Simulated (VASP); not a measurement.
Method: LDA (Ceperley-Alder, Perdew-Zunger), VASP's LDA PAW potentials (set 64) (plane waves; VASP).

VASP ran on this input.

INCAR:
```
SYSTEM = ZnS
PREC = Accurate
ENCUT = 500
EDIFF = 1E-6
NELM = 100
ALGO = Normal
LREAL = .FALSE.
LASPH = .TRUE.
ISMEAR = 0
SIGMA = 0.05
LMAXMIX = 4
LWAVE = .FALSE.
LCHARG = .FALSE.
IBRION = 2
ISIF = 3
NSW = 30
EDIFFG = -0.01
LATTICE_CONSTRAINTS = .FALSE. .FALSE. .TRUE.
```

POSCAR:
```
ZnS
1
    5.2937988638     0.0000000000     0.0000000000
    0.0000000000     3.7486298858     0.0000000000
    0.0000000000     0.0000000000     3.7506402961
Zn S
2 2
Direct
  0.0000000000   0.0000000000   1.0000000000
  0.5000000000   0.5000000000   0.5000000000
  0.2500000000   0.0000000000   0.5000000000
  0.7500000000   0.5000000000   0.0000000000
```

**KPOINTS**
```
Automatic mesh
0
Gamma
4 6 6
0 0 0
```

POTCAR, in this order: Zn S (LDA.64 set). Program: vasp_std.

What VASP printed:

**OSZICAR**
```
       N       E                     dE             d eps       ncg     rms          rms(c)
DAV:   1     0.234011479238E+03    0.23401E+03   -0.17517E+04  2112   0.197E+03
DAV:   2     0.534112413697E+01   -0.22867E+03   -0.22259E+03  2208   0.376E+02
DAV:   3    -0.167656610372E+02   -0.22107E+02   -0.21986E+02  2520   0.120E+02
DAV:   4    -0.172801308977E+02   -0.51447E+00   -0.51395E+00  2460   0.187E+01
DAV:   5    -0.172892879180E+02   -0.91570E-02   -0.91555E-02  2544   0.251E+00    0.112E+01
DAV:   6    -0.164305887281E+02    0.85870E+00   -0.21096E+00  3070   0.458E+01    0.836E+00
DAV:   7    -0.164405243436E+02   -0.99356E-02   -0.19196E+00  2202   0.847E+00    0.344E+00
DAV:   8    -0.164141535220E+02    0.26371E-01   -0.94454E-02  2832   0.344E+00    0.114E+00
DAV:   9    -0.164128136200E+02    0.13399E-02   -0.21902E-02  2912   0.216E+00    0.293E-01
DAV:  10    -0.164128666270E+02   -0.53007E-04   -0.73831E-04  2612   0.331E-01    0.194E-01
DAV:  11    -0.164128845360E+02   -0.17909E-04   -0.85062E-05  2642   0.109E-01    0.795E-02
DAV:  12    -0.164128799367E+02    0.45992E-05   -0.15156E-05  2700   0.453E-02    0.196E-02
DAV:  13    -0.164128800999E+02   -0.16315E-06   -0.60875E-07  1362   0.716E-03
   1 F= -.16412880E+02 E0= -.16412880E+02  d E =-.164129E+02
```

OUTCAR:
```
------------------------ aborting loop because EDIFF is reached ----------------------------------------
  FORCE on cell =-STRESS in cart. coord.  units (eV):
  Direction    XX          YY          ZZ          XY          YZ          ZX
  --------------------------------------------------------------------------------------
  Total        0.0424272      0.0410779      0.0004514      0.0000000      0.0000000      0.0000000
  in kB        0.9132927      0.8842477      0.0097175      0.0000000      0.0000000      0.0000000
  external PRESSURE =       0.6024193 kB  Pullay stress =       0.0000000 kB
  volume of cell :       74.43
      direct lattice vectors                 reciprocal lattice vectors
     5.293798864  0.000000000  0.000000000     0.188900263  0.000000000  0.000000000
     0.000000000  3.748629886  0.000000000     0.000000000  0.266764133  0.000000000
     0.000000000  0.000000000  3.750640296     0.000000000  0.000000000  0.266621142
  FREE ENERGIE OF THE ION-ELECTRON SYSTEM (eV)
  ---------------------------------------------------
  free  energy   TOTEN  =       -16.4128800999 eV

  energy  without entropy=      -16.4128800999  energy(sigma->0) =      -16.41288010

 reached required accuracy - stopping structural energy minimisation
```
(Selected blocks of OUTCAR.)

The compound is ZnS in the zinc blende structure. This cell is a film held at an in-plane strain of +0 % and +0 %.
